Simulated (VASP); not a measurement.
Input for VASP

POSCAR:
```
FeAl
1
    0.0000000000     2.9682000000     0.0000000000
    2.9682000000     0.0000000000     0.0000000000
    0.0000000000     0.0000000000     2.9682000000
Al Fe
1 1
Direct
  0.5000000000   0.5000000000   0.5000000000
  0.0000000000   0.0000000000   0.0000000000
```

File KPOINTS:
```
Automatic mesh
0
Gamma
9 9 9
0 0 0
```

**INCAR**
```
SYSTEM = FeAl
PREC = Accurate
ENCUT = 400
EDIFF = 1E-6
NELM = 100
ALGO = Normal
LREAL = .FALSE.
LASPH = .TRUE.
ISMEAR = 1
SIGMA = 0.1
GGA = PE
LMAXMIX = 4
LWAVE = .FALSE.
LCHARG = .FALSE.
ISIF = 2
```

POTCAR, in this order: Al Fe (PBE.64 set). Program: vasp_std.

Output of the run:

**standard output**
```
 -----------------------------------------------------------------------------
|                                                                             |
|     EEEEEEE  RRRRRR   RRRRRR   OOOOOOO  RRRRRR      ###     ###     ###     |
|     E        R     R  R     R  O     O  R     R     ###     ###     ###     |
|     E        R     R  R     R  O     O  R     R     ###     ###     ###     |
|     EEEEE    RRRRRR   RRRRRR   O     O  RRRRRR       #       #       #      |
|     E        R   R    R   R    O     O  R   R                               |
|     E        R    R   R    R   O     O  R    R      ###     ###     ###     |
|     EEEEEEE  R     R  R     R  OOOOOOO  R     R     ###     ###     ###     |
|                                                                             |
|     ERROR: the triple product of the basis vectors is negative exchange     |
|     two basis vectors                                                       |
|                                                                             |
|       ---->  I REFUSE TO CONTINUE WITH THIS SICK JOB ... BYE!!! <----       |
|                                                                             |
 -----------------------------------------------------------------------------
```

From input and log, find the fault in this run and mend it.

The cause: the lattice vectors form a left-handed set. VASP stops with an error: ERROR: the triple product of the basis vectors is negative exchange two basis vectors ----> I REFUSE TO CONTINUE WITH THIS SICK JOB ... BYE!!! <---- To mend it, correct POSCAR.
POSCAR:
```
FeAl
1
    2.9682000000     0.0000000000     0.0000000000
    0.0000000000     2.9682000000     0.0000000000
    0.0000000000     0.0000000000     2.9682000000
Al Fe
1 1
Direct
  0.5000000000   0.5000000000   0.5000000000
  0.0000000000   0.0000000000   0.0000000000
```
The mended run (PBE GGA, plane waves, VASP's PBE PAW potentials (set 64)) converges, and its OSZICAR ends with
```
   1 F= -.12495821E+02 E0= -.12496019E+02  d E =0.593065E-03
```

The compound is FeAl in the CsCl type structure. The cell was not relaxed at this level. The run is not spin-polarised, so no magnetic state was tried.
